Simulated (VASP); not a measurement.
# A VASP study of HfTiSi2 (PBE + D4): structure first, properties next

Wanted: the relaxed cell of HfTiSi2 and its properties. The steps: rough relaxation of the start cell, full relaxation (PBE + D4), density, ELF and potential (PBE + D4), bands along the symmetry lines (PBE + D4), total and projected DOS (PBE + D4), volume scan with PBE + D4, fit for PBE + D4, electric field gradients (PBE + D4) and vibrations at Γ (PBE + D4). The cell is invented: it takes the structure of a Materials Project entry for ZrTiC2 (space group 166 there), with some of its atoms replaced by other elements, volume scaled by an estimate. It may not be a known or stable phase. The atoms of the start are displaced at random from the sites of a R-3m cell.

Main program and level: VASP 6.6.1; PBE with D4; plane waves and PAW (Hf_pv, Ti_sv, Si); invented cell.

## 1. The structure

Before any relaxation, the start is as follows. The structure is triclinic, space group P1 (No. 1). The conventional cell has a = 3.450 Å, b = 3.450 Å, c = 5.933 Å, α = 73.10°, β = 73.10°, γ = 60.00°. Hf has 6 Si at 2.46 to 2.53 Å nearest. Nearest to Ti lie 6 Si at 2.35 to 2.41 Å. Si has 3 Ti at 2.35 to 2.40 Å and 3 Hf at 2.46 to 2.51 Å nearest. Nearest to Si lie 3 Ti at 2.37 to 2.41 Å and 3 Hf at 2.46 to 2.53 Å. It derives from ZrTiC2. it takes the structure of a Materials Project entry for ZrTiC2 (space group 166 there), with some of its atoms replaced by other elements, volume scaled by an estimate. Farther neighbours are not listed.

As a file:

```cif
data_structure
_symmetry_space_group_name_H-M 'P 1'
_symmetry_Int_Tables_number 1
_cell_length_a 5.9327
_cell_length_b 5.9327
_cell_length_c 5.9327
_cell_angle_alpha 33.806
_cell_angle_beta 33.806
_cell_angle_gamma 33.806
_cell_volume 57.60
loop_
_atom_site_label
_atom_site_type_symbol
_atom_site_fract_x
_atom_site_fract_y
_atom_site_fract_z
_atom_site_occupancy
Hf1 Hf 0.99836 0.00698 0.99223 1
Ti2 Ti 0.49832 0.50312 0.49939 1
Si3 Si 0.25343 0.24304 0.23540 1
Si4 Si 0.75341 0.75016 0.76207 1
```

## 2. Rough relaxation of the start cell

The start is only an estimate, so a cheap relaxation brings it near a minimum before any careful run. PBE, the usual starting point, adds the gradient of the density. A dispersion term adds the long-range attraction that semilocal functionals lack. D4 lets the coefficients depend on atomic charges too.

INCAR

```
SYSTEM = HfTiSi2
PREC = Normal
ENCUT = 400
EDIFF = 1E-05
NELM = 60
ISMEAR = 0
SIGMA = 0.05
LREAL = .FALSE.
ALGO = Fast
GGA = PE
IVDW = 13
NBANDS = 21
LORBIT = 11
LWAVE = .FALSE.
LCHARG = .FALSE.
KPAR = 2
IBRION = 2
NSW = 40
ISIF = 3
EDIFFG = -0.04
```

POSCAR

```
HfTiSi2
1.0
    1.7249430000      0.9958970000      5.5883280000
   -1.7249430000      0.9958970000      5.5883280000
    0.0000000000     -1.9917930000      5.5883280000
Hf Ti Si
1 1 2
Direct
   -0.0016430000      0.0069840000     -0.0077660000
    0.4983170000      0.5031200000      0.4993900000
    0.2534290000      0.2430420000      0.2353960000
    0.7534110000      0.7501550000      0.7620720000
```

KPOINTS

```
Automatic mesh
0
Gamma
6 6 6
0 0 0
```

The projector-augmented-wave data sets are Hf_pv, Ti_sv and Si (PBE family, release 64).

On the command line:

```
mpirun -np 2 vasp_std
```

What it wrote:

```text
[banner, memory and clock lines left out]
running    2 mpi-ranks, on    1 nodes
[...]
LDA part: xc-table for (Slater+PW92), standard interpolation
 POSCAR, INCAR and KPOINTS ok, starting setup
[...]
entering main loop
       N       E                     dE             d eps       ncg     rms          rms(c)
DAV:   1     0.202861441603E+03    0.20286E+03   -0.13027E+04  4744   0.123E+03
DAV:   2    -0.117226009473E+02   -0.21458E+03   -0.20631E+03  4950   0.360E+02
DAV:   3    -0.309052101399E+02   -0.19183E+02   -0.18727E+02  8209   0.861E+01
DAV:   4    -0.318028135573E+02   -0.89760E+00   -0.89331E+00  6059   0.160E+01
[...]
RMM:  12    -0.291849415636E+02   -0.43672E-02   -0.44370E-02  6615   0.101E+00    0.248E-01
RMM:  13    -0.291855898432E+02   -0.64828E-03   -0.15239E-02  6481   0.844E-01    0.712E-02
RMM:  14    -0.291866404413E+02   -0.10506E-02   -0.12078E-02  6424   0.465E-01    0.111E-01
WARNING in EDDRMM: call to ZHEGV failed, returncode =   8  4      5
RMM:  15    -0.291871206502E+02   -0.48021E-03   -0.50370E-03  6523   0.307E-01    0.141E-01
RMM:  16    -0.291874375103E+02   -0.31686E-03   -0.32411E-03  5859   0.214E-01    0.220E-01
RMM:  17    -0.291876082855E+02   -0.17078E-03   -0.17913E-03  5841   0.169E-01    0.274E-01
RMM:  18    -0.291877093354E+02   -0.10105E-03   -0.10753E-03  5458   0.117E-01    0.302E-01
RMM:  19    -0.291877650505E+02   -0.55715E-04   -0.64378E-04  5111   0.933E-02    0.302E-01
RMM:  20    -0.291878021371E+02   -0.37087E-04   -0.42068E-04  4832   0.696E-02    0.319E-01
WARNING in EDDRMM: call to ZHEGV failed, returncode =   6  3     13
RMM:  21    -0.291878338602E+02   -0.31723E-04   -0.31484E-04  5323   0.782E-02    0.273E-01
RMM:  22    -0.291878730480E+02   -0.39188E-04   -0.23192E-04  5278   0.729E-02    0.265E-01
RMM:  23    -0.291878853800E+02   -0.12332E-04   -0.14283E-04  4008   0.405E-02    0.267E-01
RMM:  24    -0.291878848776E+02    0.50244E-06   -0.89076E-05  4049   0.356E-02
   1 F= -.30668903E+02 E0= -.30667831E+02  d E =-.306689E+02
[...]
WARNING in EDDRMM: call to ZHEGV failed, returncode =   8  4     14
[...]
|     The electronic self-consistency was not achieved in the given           |
[... from here on, the cycles between the ionic steps are left out ...]
   2 F= -.30515655E+02 E0= -.30515398E+02  d E =0.153249E+00
[...]
WARNING in EDDRMM: call to ZHEGV failed, returncode =   8  4      3
   3 F= -.31756872E+02 E0= -.31756250E+02  d E =-.108797E+01
   4 F= -.31758753E+02 E0= -.31758123E+02  d E =-.108985E+01
[...]
WARNING in EDDRMM: call to ZHEGV failed, returncode =   8  4      2
   5 F= -.31767437E+02 E0= -.31766879E+02  d E =-.868337E-02
[...]
WARNING in EDDRMM: call to ZHEGV failed, returncode =   6  3     11
WARNING in EDDRMM: call to ZHEGV failed, returncode =   6  3     11
[...]
WARNING in EDDRMM: call to ZHEGV failed, returncode =   8  4     15
   6 F= -.31772875E+02 E0= -.31772137E+02  d E =-.141216E-01
[...]
WARNING in EDDRMM: call to ZHEGV failed, returncode =   8  4      2
[...]
WARNING in EDDRMM: call to ZHEGV failed, returncode =   6  3     15
   7 F= -.31771179E+02 E0= -.31770644E+02  d E =-.124260E-01
   8 F= -.31774199E+02 E0= -.31773373E+02  d E =-.154456E-01
   9 F= -.31774311E+02 E0= -.31773573E+02  d E =-.155577E-01
[...]
hard stop encountered!  aborting job ...
[...]
|     The electronic self-consistency was not achieved in the given           |
[...]
soft stop encountered!  aborting job ...
  10 F= -.31791537E+02 E0= -.31790945E+02  d E =-.118374E-02
 deleting file STOPCAR
```

Wall time 17 min (2 MPI ranks of AMD EPYC 7R43, shared host); peak memory 0.42 GiB.

The logs omit lines about the potential files and the build; timing stands in the text.

The run was stopped at its time limit, by a STOPCAR file.

By then 9 ionic steps had been finished.

The next step goes on from the cell that it reached.

## 3. Full relaxation (PBE + D4)

Properties are meant for the cell that this level of theory prefers, so cell and atoms are relaxed first (ISIF = 3) until forces and stress are small; EDIFFG sets the threshold.

INCAR

```
SYSTEM = HfTiSi2
PREC = Accurate
ENCUT = 400
EDIFF = 1E-06
NELM = 100
ISMEAR = 0
SIGMA = 0.05
LREAL = .FALSE.
ALGO = Normal
GGA = PE
IVDW = 13
NBANDS = 21
LORBIT = 11
LWAVE = .FALSE.
LCHARG = .FALSE.
KPAR = 2
IBRION = 2
NSW = 60
ISIF = 3
EDIFFG = -0.01
```

POSCAR

```
HfTiSi2
1.0
    1.8698564986      1.0808318735      5.7243346127
   -1.8696716835      1.0816702508      5.7241571052
    0.0008193766     -2.1605250107      5.7239240407
Hf Ti Si
1 1 2
Direct
    0.0012924424      0.9996045808      0.9987917430
    0.5013302661      0.5000856238      0.4965739675
    0.2430094841      0.2456547358      0.2443306851
    0.7578818074      0.7579560597      0.7493956044
```

KPOINTS

```
Automatic mesh
0
Gamma
8 8 8
0 0 0
```

On the command line:

```
mpirun -np 2 vasp_std
```

What it wrote:

```text
[... set-up lines as in an earlier step ...]
 entering main loop
       N       E                     dE             d eps       ncg     rms          rms(c)
DAV:   1     0.190109055636E+03    0.19011E+03   -0.13016E+04 10968   0.119E+03
DAV:   2    -0.140702364684E+02   -0.20418E+03   -0.19667E+03 11505   0.345E+02
DAV:   3    -0.330870904496E+02   -0.19017E+02   -0.18604E+02 19367   0.834E+01
DAV:   4    -0.340142133637E+02   -0.92712E+00   -0.92331E+00 14174   0.159E+01
DAV:   5    -0.340574835645E+02   -0.43270E-01   -0.43261E-01 16653   0.319E+00    0.510E+01
DAV:   6    -0.315314914403E+02    0.25260E+01   -0.23829E+01 14471   0.372E+01    0.209E+01
DAV:   7    -0.329058603497E+02   -0.13744E+01   -0.34763E+01 15576   0.451E+01    0.262E+01
DAV:   8    -0.310139395644E+02    0.18919E+01   -0.49013E+00 14680   0.136E+01    0.111E+01
DAV:   9    -0.305533071487E+02    0.46063E+00   -0.19916E+00 15297   0.104E+01    0.127E+00
DAV:  10    -0.305589359190E+02   -0.56288E-02   -0.12066E-01 14005   0.215E+00    0.572E-01
DAV:  11    -0.305609058498E+02   -0.19699E-02   -0.19957E-02 15373   0.112E+00    0.609E-01
DAV:  12    -0.305592799566E+02    0.16259E-02   -0.57844E-03 14653   0.654E-01    0.122E-01
DAV:  13    -0.305592768843E+02    0.30723E-05   -0.25311E-04 13914   0.111E-01    0.300E-02
DAV:  14    -0.305592759763E+02    0.90798E-06   -0.17028E-05 15091   0.211E-02    0.131E-02
DAV:  15    -0.305592764660E+02   -0.48972E-06   -0.68982E-07  9015   0.727E-03
   1 F= -.31794940E+02 E0= -.31794405E+02  d E =-.317949E+02
 curvature:   0.00 expect dE= 0.000E+00 dE for cont linesearch  0.000E+00
 trial: gam= 0.00000 g(F)=  0.610E-02 g(S)=  0.886E-03 ort = 0.000E+00 (trialstep = 0.100E+01)
 search vector abs. value=  0.699E-02
 bond charge predicted
       N       E                     dE             d eps       ncg     rms          rms(c)
DAV:   1    -0.305774369021E+02   -0.18161E-01   -0.43092E-01 12904   0.853E+00    0.157E+00
DAV:   2    -0.305820841400E+02   -0.46472E-02   -0.15789E-01 15112   0.349E+00    0.913E-01
DAV:   3    -0.305701632135E+02    0.11921E-01   -0.58174E-02 14902   0.189E+00    0.352E-01
DAV:   4    -0.305693753892E+02    0.78782E-03   -0.41204E-03 15298   0.535E-01    0.125E-01
DAV:   5    -0.305694154250E+02   -0.40036E-04   -0.57729E-04 15893   0.116E-01    0.946E-02
DAV:   6    -0.305694545059E+02   -0.39081E-04   -0.62168E-05 14684   0.364E-02    0.470E-02
DAV:   7    -0.305694673450E+02   -0.12839E-04   -0.44905E-05 14824   0.360E-02    0.513E-03
DAV:   8    -0.305694677842E+02   -0.43923E-06   -0.52885E-06 13223   0.114E-02
   2 F= -.31798662E+02 E0= -.31798180E+02  d E =-.372214E-02
[...]
3 F= -.31798693E+02 E0= -.31798217E+02  d E =-.375274E-02
[...]
4 F= -.31799539E+02 E0= -.31799053E+02  d E =-.846346E-03
[...]
5 F= -.31799630E+02 E0= -.31799147E+02  d E =-.937163E-03
[...]
6 F= -.31799630E+02 E0= -.31799147E+02  d E =-.937230E-03
 curvature:  -0.51 expect dE=-0.802E-04 dE for cont linesearch -0.575E-09
 trial: gam= 0.05626 g(F)=  0.140E-03 g(S)=  0.160E-04 ort =-0.185E-05 (trialstep = 0.973E+00)
 search vector abs. value=  0.166E-03
 bond charge predicted
       N       E                     dE             d eps       ncg     rms          rms(c)
DAV:   1    -0.305656615293E+02   -0.28592E-03   -0.12541E-02 13856   0.172E+00    0.101E-01
DAV:   2    -0.305657872828E+02   -0.12575E-03   -0.17115E-03 12622   0.341E-01    0.484E-02
DAV:   3    -0.305657545597E+02    0.32723E-04   -0.22014E-04 14996   0.127E-01    0.283E-02
DAV:   4    -0.305657487709E+02    0.57888E-05   -0.20715E-05 16804   0.399E-02    0.114E-02
DAV:   5    -0.305657485626E+02    0.20830E-06   -0.30773E-06 13475   0.111E-02
   7 F= -.31799706E+02 E0= -.31799234E+02  d E =-.762807E-04
 trial-energy change:   -0.000076  1 .order   -0.000079   -0.000152   -0.000007
 step:   1.0184(harm=  1.0184)  dis= 0.00115  next Energy=   -31.799709 (dE=-0.794E-04)
 reached required accuracy - stopping structural energy minimisation
```

Wall time 22 min (2 MPI ranks); peak memory 0.86 GiB.

From OUTCAR (step 3):

```text
ion  position               nearest neighbor table
   1  0.001  1.000  0.999-   4 2.63   3 2.64   3 2.64   4 2.64   4 2.65   3 2.65
   2  0.501  0.500  0.497-   4 2.53   3 2.54   4 2.54   3 2.55   4 2.55   3 2.55
   3  0.243  0.246  0.244-   2 2.54   2 2.55   2 2.55   1 2.64   1 2.64   1 2.65
   4  0.758  0.758  0.749-   2 2.53   2 2.54   2 2.55   1 2.63   1 2.64   1 2.65

  LATTYP: Found a triclinic cell.
 ALAT       =     3.7430691917
 B/A-ratio  =     1.9164779413
 C/A-ratio  =     0.9990540086
 COS(alpha) =     0.0001856863
 COS(beta)  =     0.4999153856
 COS(gamma) =     0.5220903959

 Subroutine GETGRP returns: Found  1 space group operations
 (whereof  1 operations were pure point group operations)

The static configuration has the point symmetry C_1 .

 Found    260 irreducible k-points:

   k-points           NKPTS =    260   k-points in BZ     NKDIM =    260   number of bands    NBANDS=     21

   dimension x,y,z NGX =    40 NGY =   40 NGZ =   40
   dimension x,y,z NGXF=    80 NGYF=   80 NGZF=   80

   ENCUT  =  400.0 eV  29.40 Ry    5.42 a.u.   9.98  9.98  9.98*2*pi/ulx,y,z

   NELECT =      30.0000    total number of electrons

 k-points in reciprocal lattice and weights: Automatic mesh
   0.00000000  0.00000000  0.00000000       0.002
   0.12500000  0.00000000  0.00000000       0.004
   0.25000000  0.00000000  0.00000000       0.004
   0.37500000 -0.00000000  0.00000000       0.004
   0.50000000  0.00000000  0.00000000       0.002
  -0.00000000  0.12500000  0.00000000       0.004
   0.12500000  0.12500000  0.00000000       0.004
   0.25000000  0.12500000  0.00000000       0.004
   0.37500000  0.12500000  0.00000000       0.004
[...]
0.37500000  0.50000000  0.50000000       0.004
   0.50000000  0.50000000  0.50000000       0.002

 average (electrostatic) potential at core
       1 -34.9586       2 -73.5895       3 -81.2027       4 -81.2031

 E-fermi :   7.3276

 k-point     1 :       0.0000    0.0000    0.0000
  band No.  band energies     occupation
    ...
     10       2.0349      2.00000
     11       5.0730      2.00000
     12       5.0737      2.00000
     13       7.1895      1.99991
     14       7.1902      1.99990
     15       7.7833      0.00000
     16       7.9976      0.00000
     17       7.9977      0.00000
     18      10.0115      0.00000
     19      10.0124      0.00000
    ...

 k-point     2 :       0.1250    0.0000    0.0000
  band No.  band energies     occupation
    ...
     11       4.9419      2.00000
     12       5.1831      2.00000
     13       6.7353      2.00000
     14       7.0205      2.00000
     15       7.1238      2.00000
     16       7.8361      0.00000
     17       8.0450      0.00000
     18       9.5992      0.00000
     19       9.6638      0.00000
     20      10.2527      0.00000
    ...

 k-point     3 :       0.2500    0.0000    0.0000
  band No.  band energies     occupation
    ...
     11       4.5721      2.00000
     12       5.4385      2.00000
     13       5.4471      2.00000
     14       6.1555      2.00000
     15       6.5942      2.00000
     16       7.9793      0.00000
     17       8.4028      0.00000
     18       9.2912      0.00000
     19       9.5499      0.00000
     20       9.8283      0.00000
    ...

  DFT-D4 for vdW energy calculation

  Edisp (eV):   -1.23396

  Total       0.01271     0.01333    -0.01280     0.00092    -0.00205    -0.00059
  in kB       0.29307     0.30739    -0.29516     0.02129    -0.04717    -0.01368
  external pressure =        0.10 kB  Pullay stress =        0.00 kB

  energy-cutoff  :      400.00
  volume of cell :       69.50
      direct lattice vectors                 reciprocal lattice vectors
     1.870933504  1.080320069  5.732202047     0.267269817  0.154309045  0.058136958
    -1.870670442  1.080462592  5.732129937    -0.267260303  0.154288536  0.058153088
     0.000255858 -2.160041721  5.732078301    -0.000012876 -0.308602303  0.058164969

 POSITION                                       TOTAL-FORCE (eV/Angst)
 -----------------------------------------------------------------------------------
      0.00040     -2.15241      5.72599        -0.001283      0.001659      0.003785
      0.00043      0.00811      8.59265        -0.001496      0.000426     -0.005197
      0.00014      0.00788      4.18612         0.001690     -0.000041     -0.000934
      0.00045      0.00842     12.99848         0.001089     -0.002044      0.002346
 -----------------------------------------------------------------------------------
    total drift:                                0.000348     -0.000246     -0.000026

  FREE ENERGIE OF THE ION-ELECTRON SYSTEM (eV)
  ---------------------------------------------------
  free  energy   TOTEN  =       -31.7997063467 eV

  energy  without entropy=      -31.7987621583  energy(sigma->0) =      -31.79923425

 reached required accuracy - stopping structural energy minimisation

 total charge
# of ion       s       p       d       tot
------------------------------------------
    1        0.292   6.410   1.684   8.386
    2        2.169   6.132   2.002  10.303
    3        0.797   0.975   0.000   1.772
    4        0.797   0.975   0.000   1.772
--------------------------------------------------
tot          4.056  14.491   3.686  22.233

[... 3 further parts left out ...]
```

CONTCAR:

```
HfTiSi2
   1.00000000000000
     1.8709335039662769    1.0803200691130888    5.7322020467419783
    -1.8706704418653890    1.0804625921649296    5.7321299367521394
     0.0002558577824829   -2.1600417205647302    5.7320783013228320
  Hf              Ti              Si
     1     1     2
Direct
     0.0008629745671486    0.0007842056495287    0.9972900883766350
     0.5009164872940060    0.5008256622457190    0.4972888932153682
     0.2446220224873554    0.2446119988944465    0.2410548706404100
     0.7571125156514856    0.7570791333103077    0.7534581477675864
```

Harder data sets than Hf_pv exist (the GW ones), and pressures, volumes and forces can shift noticeably with them. Dispersion corrections of this kind ignore metallic screening and tend to overbind metals.

The steps of the relaxation:

```
step  energy less that of the first step (eV)  largest force (eV/Å)  pressure (GPa)  volume (Å³)
   1                                   0.0000                0.2246            0.35        69.39
   2                                  -0.0037                0.0864           -0.44        69.77
   3                                  -0.0038                0.0745           -0.51        69.82
   4                                  -0.0046                0.0342            0.21        69.37
   5                                  -0.0047                0.0297            0.05        69.47
   6                                  -0.0047                0.0293            0.04        69.48
   7                                  -0.0048                0.0054            0.01        69.50
```

```
     cell as run  before  after  change
           a (Å)   6.118  6.126  +0.1 %
           b (Å)   6.118  6.126  +0.1 %
           c (Å)   6.118  6.126  +0.1 %
           α (°)   35.62  35.57  -0.2 %
           β (°)   35.61  35.56  -0.1 %
           γ (°)   35.59  35.56  -0.1 %
volume (Å³/atom)   17.35  17.37  +0.2 %
```

The atoms that moved most (Å, as changes of fractional coordinates times the final cell):

```
atom      dx      dy      dz  length
 Si3   0.005   0.008  -0.016   0.018
 Si4   0.000  -0.011   0.014   0.017
 Hf1  -0.003   0.004  -0.004   0.007
 Ti2  -0.002  -0.001   0.006   0.006
```

Final coordinates:

```cif
data_structure
_symmetry_space_group_name_H-M 'P 1'
_symmetry_Int_Tables_number 1
_cell_length_a 6.1258
_cell_length_b 6.1257
_cell_length_c 6.1256
_cell_angle_alpha 35.567
_cell_angle_beta 35.564
_cell_angle_gamma 35.564
_cell_volume 69.50
loop_
_atom_site_label
_atom_site_type_symbol
_atom_site_fract_x
_atom_site_fract_y
_atom_site_fract_z
_atom_site_occupancy
Hf1 Hf 0.00086 0.00078 0.99729 1
Ti2 Ti 0.50092 0.50083 0.49729 1
Si3 Si 0.24462 0.24461 0.24105 1
Si4 Si 0.75711 0.75708 0.75346 1
```

Numbers from this step:

```
electrons                       : 30
bands                           : 21
irreducible k-points            : 260
symmetry operations             : 1
free energy (TOTEN)             : -31.80 eV
energy at zero smearing         : -31.80 eV
Fermi energy                    : 7.328 eV
pressure                        : 0.01018 GPa
metallic                        : yes
SCF cycles over all ionic steps : 53
```

It ends with a largest force of 0.005 eV/Å and a pressure of 0.01 GPa.

[end of part 1 of 5]

[Lines on the potential files, build, host, timing and source positions are cut from VASP's logs without a mark.]

[Logs are printed without paths, hosts, clocks, repeated set-up lines and the standing remarks that a program may print on its own settings, such as how far it seeks lower states.]

[Hosts, paths, dates, database ids (printed as entryN), source tags and the programs' standing remarks are cut or masked in the printed files.]

[A measured line is paired with the nearest computed mode of its activity, which favours agreement.]

[In band tables of VASP the shares of atoms and orbitals are scaled to a sum of 1 inside the atoms' spheres.]
